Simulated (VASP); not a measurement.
Consider the following.

```
AlFe
1.0
    2.83983     0.00000     0.00000
    0.00000     2.83983     0.00000
    0.00000     0.00000     2.83983
Al Fe
1 1
Direct
  0.50000   0.50000   0.50000
  0.00000   0.00000   0.00000
```

Computed with PBEsol GGA, VASP's PBE PAW potentials (set 64) (plane waves; VASP). Numerical set-up: 480 eV cut-off, 16×16×16 Γ-centred mesh, first-order Methfessel-Paxton smearing of 0.10 eV, potentials Al Fe.

Each row applies one change to this cell, which was relaxed at other settings and keeps the small stress of the first row; at a fixed cut-off the stress holds a Pulay part, so it need not integrate to ΔE exactly. Stress is in GPa, positive when the cell is compressed.

| change | ΔE (meV/atom) | σxx | σyy | σzz | largest shear component, with its sign (GPa) | largest force (eV/Å) |
|---|---|---|---|---|---|---|
| none | 0.0 | 0.20 | 0.20 | 0.20 | 0.00 | 0.000 |
| biaxial strain of +0.5 % in the xy plane | 0.6 | -1.93 | -1.93 | -1.25 | 0.00 | 0.000 |
| biaxial strain of -0.5 % in the xy plane | 1.0 | 2.47 | 2.47 | 1.75 | 0.00 | 0.000 |
| biaxial strain of +1.0 % in the xy plane | 2.7 | -3.96 | -3.96 | -2.62 | 0.00 | 0.000 |
| biaxial strain of -1.0 % in the xy plane | 3.5 | 4.83 | 4.83 | 3.35 | 0.00 | 0.000 |
| biaxial strain of +1.5 % in the xy plane | 6.3 | -5.89 | -5.89 | -3.93 | 0.00 | 0.000 |
| biaxial strain of -1.5 % in the xy plane | 7.8 | 7.31 | 7.31 | 5.02 | 0.00 | 0.000 |
| biaxial strain of +2.0 % in the xy plane | 11.2 | -7.73 | -7.73 | -5.18 | 0.00 | 0.000 |
| biaxial strain of -2.0 % in the xy plane | 13.9 | 9.92 | 9.92 | 6.77 | 0.00 | 0.000 |
| biaxial strain of +2.5 % in the xy plane | 17.5 | -9.47 | -9.47 | -6.36 | 0.00 | 0.000 |
| biaxial strain of -2.5 % in the xy plane | 21.7 | 12.65 | 12.65 | 8.61 | 0.00 | 0.000 |
| biaxial strain of +3.0 % in the xy plane | 25.0 | -11.13 | -11.13 | -7.49 | 0.00 | 0.000 |
| biaxial strain of -3.0 % in the xy plane | 31.5 | 15.53 | 15.53 | 10.54 | 0.00 | 0.000 |

Failed runs are left out, and for metals the shear rows, which the mesh's noise covers.

The compound is FeAl in the CsCl type structure. The run is not spin-polarised, so no magnetic state was tried. The electron count is odd and the run is not spin-polarised, which forces a metal.
